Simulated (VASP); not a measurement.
# Si (Fd-3m) in VASP: single point with PBE

Aim: the single point of Si with PBE.

Everything below comes from runs of VASP 6.6.1. Logs are shortened: lines on timing, memory, paths and dates and some standing lists are left out, and cuts for length are marked.

### 1 Starting point

It takes space group Fd-3m (No. 227, cubic). The conventional cell has a = 5.470 Å, b = 5.470 Å, c = 5.470 Å, α = 90.00°, β = 90.00°, γ = 90.00°. Around Si (site symmetry -43m) lie 4 Si at 2.37 Å.

The cell was built by a generator and needn't be a form met in nature.

### 2 Single point, PBE

The input, INCAR:

```
PREC = Accurate
ENCUT = 520
EDIFF = 1E-6
ISMEAR = 0
SIGMA = 0.01
LREAL = False
LASPH = True
NELM = 100
ALGO = Normal
ISIF = 2
LWAVE = False
LCHARG = False
GGA = PE
NBANDS = 11
```

The input, KPOINTS:

```
Automatic mesh
0
Gamma
  10 10 10
```

The input, POSCAR:

```
Si
1.0
    0.0000000000      2.7351084682      2.7351084682
    2.7351084682      0.0000000000      2.7351084682
    2.7351084682      2.7351084682      0.0000000000
Si
2
Direct
    0.0000000000      0.0000000000      0.0000000000
    0.2500000000      0.2500000000      0.2500000000
```

Potentials or basis: VASP PAW PBE potentials, release 64 (Si).

Started as:

```bash
$ cat potpaw_PBE.64/Si/POTCAR > POTCAR
$ mpirun -np 1 vasp_std > vasp.out
```

OUTCAR:

```text
PREC = Accurate
   ENCUT = 520
   EDIFF = 1E-6
   ISMEAR = 0
   LREAL = False
   LASPH = True
   NELM = 100
   ISIF = 2
   GGA = PE

 ion  position               nearest neighbor table
   1  0.000  0.000  0.000-   2 2.37   2 2.37   2 2.37   2 2.37
   2  0.250  0.250  0.250-   1 2.37   1 2.37   1 2.37   1 2.37

  LATTYP: Found a face centered cubic cell.
 ALAT       =     5.4702169364

  Lattice vectors:

 A1 = (   0.0000000000,   2.7351084682,   2.7351084682)
 A2 = (   2.7351084682,   0.0000000000,   2.7351084682)
 A3 = (   2.7351084682,   2.7351084682,   0.0000000000)

Analysis of symmetry for initial positions (statically):
=====================================================================
 Subroutine PRICEL returns:
 Original cell was already a primitive cell.

 Routine SETGRP: Setting up the symmetry group for a
 face centered cubic supercell.

 Subroutine GETGRP returns: Found 48 space group operations
 (whereof 24 operations were pure point group operations)
 out of a pool of 48 trial point group operations.

The static configuration has the point symmetry T_d .
 The point group associated with its full space group is O_h .

Analysis of symmetry for dynamics (positions and initial velocities):
=====================================================================
 Subroutine PRICEL returns:
 Original cell was already a primitive cell.

 Routine SETGRP: Setting up the symmetry group for a
 face centered cubic supercell.

 Subroutine GETGRP returns: Found 48 space group operations
 (whereof 24 operations were pure point group operations)
 out of a pool of 48 trial point group operations.

The dynamic configuration has the point symmetry T_d .
 The point group associated with its full space group is O_h .

 Subroutine INISYM returns: Found 48 space group operations
 (whereof 24 operations are pure point group operations),
 and found     1 'primitive' translations

----------------------------------------------------------------------------------------

                                     Primitive cell

  volume of cell :      40.9217

  direct lattice vectors                    reciprocal lattice vectors
     0.000000000  2.735108468  2.735108468    -0.182808106  0.182808106  0.182808106
     2.735108468  0.000000000  2.735108468     0.182808106 -0.182808106  0.182808106
     2.735108468  2.735108468  0.000000000     0.182808106  0.182808106 -0.182808106

  length of vectors
     3.868027490  3.868027490  3.868027490     0.316632928  0.316632928  0.316632928

  position of ions in fractional coordinates (direct lattice)
[... 85 lines left out ...]
   ISIF   =      2    stress and relaxation
   ISYM   =      2    0-nonsym 1-usesym 2-fastsym
   POTIM  = 0.5000    time-step for ionic-motion
   TEBEG  =    0.0;   TEEND  =   0.0 temperature during run
   PSTRESS=    0.0 pullay stress
   NELECT =       8.0000    total number of electrons
   NUPDOWN=      -1.0000    fix difference up-down
   EMIN   =  10.00;   EMAX   =-10.00  energy-range for DOS
   EFERMI =   0.00;   METHOD = LEGACY
   ISMEAR =     0;   SIGMA  =   0.01  broadening in eV -4-tet -1-fermi 0-gaus
   EFERMI_NEDOS =   21; number of points for ismear=-14 and -15
   IALGO  =     38    algorithm
   IMIX   =      4    mixing-type and parameters
     AMIX     =   0.40;   BMIX     =  1.00
     AMIX_MAG =   1.60;   BMIX_MAG =  1.00
  volume/ion in A,a.u.               =      20.46       138.08
  Fermi-wavevector in a.u.,A,eV,Ry     =   0.950139  1.795502 12.282840  0.902763
  Thomas-Fermi vector in A             =   2.078487
   LORBIT       =      0    0 simple, 1 ext, 2 COOP (PROOUT), +10 PAW based schemes
   GGA     = PE    functional components
   LHFCALC =     F    Hartree Fock is set to
   AEXX    =    0.0000 exact exchange contribution
   IVDW    =     0    specifies the selected vdW correction
   LEPSILON=     F    determine dielectric tensor
   LRPA    =     F    only Hartree local field effects (RPA)
 non-spin polarized calculation
 Gauss-broadening in eV      SIGMA  =   0.01
  energy-cutoff  :      520.00
  volume of cell :       40.92
 maximum number of plane-waves:      1114
 NGX is ok and might be reduce to    30
   NGX = 15   NGY = 15   NGZ = 15

 number of electron       8.0000001 magnetization

 Free energy of the ion-electron system (eV)
  ---------------------------------------------------
  ext. energy  EPLUGINS =         0.00000000
  ---------------------------------------------------
  free energy    TOTEN  =       -10.84919860 eV

  energy without entropy =      -10.84919860  energy(sigma->0) =      -10.84919860

 E-fermi :   5.7071     XC(G=0):  -9.3242

 val. band max:        5.6078729756   @ k =   0.0000   0.0000   0.0000
 cond. band min:       6.2271179232   @ k =   0.4000   0.4000   0.0000
 fundamental gap:      0.6192449476
 Fermi energy:         5.7071135807

 k-point     1 :       0.0000    0.0000    0.0000
  band No.  band energies     occupation
      1      -6.2012      2.00000
      2       5.6079      2.00000
      3       5.6079      2.00000
      4       5.6079      2.00000
      5       8.1646      0.00000
      6       8.1646      0.00000
      7       8.1646      0.00000
      8       8.7324      0.00000
      9      13.3167      0.00000
     10      13.3167      0.00000
     11      13.4819      0.00000
[... 309 lines left out ...]
 k-point    24 :       0.4000    0.3000    0.0000
  band No.  band energies     occupation
      1      -4.0802      2.00000
      2       0.2162      2.00000
      3       2.8168      2.00000
      4       3.2260      2.00000
      5       6.6858      0.00000
      6       7.8743      0.00000
      7      12.4592      0.00000
      8      12.6007      0.00000
      9      16.0147      0.00000
     10      16.1401      0.00000
     11      17.6234      0.00000

 [... further k-points ...]
[... 5 lines left out ...]
  --------------------------------------------------------------------------------------
  -------------------------------------------------------------------------------------
  Total       -0.0191458     -0.0191458     -0.0191458     -0.0000000      0.0000000      0.0000000
  in kB       -0.7496010     -0.7496010     -0.7496010     -0.0000000      0.0000000      0.0000000
  external PRESSURE =      -0.7496010 kB  Pullay stress =       0.0000000 kB

 VOLUME and BASIS-vectors are now :
 -----------------------------------------------------------------------------
  energy-cutoff  :      520.00
  volume of cell :       40.92
      direct lattice vectors                 reciprocal lattice vectors
     0.000000000  2.735108468  2.735108468    -0.182808106  0.182808106  0.182808106
     2.735108468  0.000000000  2.735108468     0.182808106 -0.182808106  0.182808106
     2.735108468  2.735108468  0.000000000     0.182808106  0.182808106 -0.182808106

 POSITION                                       TOTAL-FORCE (eV/Angst)
 -----------------------------------------------------------------------------------
      0.00000      0.00000      0.00000         0.000000      0.000000      0.000000
      1.36755      1.36755      1.36755        -0.000000     -0.000000     -0.000000
 -----------------------------------------------------------------------------------
    total drift:                               -0.000000     -0.000000     -0.000000

  FREE ENERGIE OF THE ION-ELECTRON SYSTEM (eV)
  ---------------------------------------------------
  free  energy   TOTEN  =       -10.8491986001 eV

  energy  without entropy=      -10.8491986001  energy(sigma->0) =      -10.84919860
```

OSZICAR:

```text
N       E                     dE             d eps       ncg     rms          rms(c)
DAV:   1     0.719510331964E+01    0.71951E+01   -0.31836E+03  1034   0.562E+02
DAV:   2    -0.104129656018E+02   -0.17608E+02   -0.16205E+02  1392   0.829E+01
DAV:   3    -0.110122836532E+02   -0.59932E+00   -0.59695E+00  1310   0.129E+01
DAV:   4    -0.110169081161E+02   -0.46245E-02   -0.46236E-02  1231   0.143E+00
DAV:   5    -0.110169559784E+02   -0.47862E-04   -0.47861E-04  1294   0.143E-01    0.474E+00
DAV:   6    -0.109013194342E+02    0.11564E+00   -0.64848E-02  1169   0.105E+00    0.289E+00
DAV:   7    -0.108476860687E+02    0.53633E-01   -0.12727E-01  1180   0.158E+00    0.166E-01
DAV:   8    -0.108489608376E+02   -0.12748E-02   -0.57222E-03  1166   0.405E-01    0.793E-02
DAV:   9    -0.108491734578E+02   -0.21262E-03   -0.20607E-04  1287   0.870E-02    0.580E-02
DAV:  10    -0.108491979259E+02   -0.24468E-04   -0.21124E-05  1218   0.265E-02    0.511E-03
DAV:  11    -0.108491986001E+02   -0.67421E-06   -0.20299E-06  1266   0.739E-03
   1 F= -.10849199E+02 E0= -.10849199E+02  d E =-.285886E-47
```

It took 40 s on 1 thread of Intel Xeon 8259CL, shared host; peak memory 0.16 GiB.

What came out:

```yaml
Free_energy: -10.8492 eV
Pressure: -0.1 GPa
Band_gap_on_the_k_mesh: 0.62 eV, indirect (least direct gap 2.56 eV)
```

A k mesh can miss the band edges.
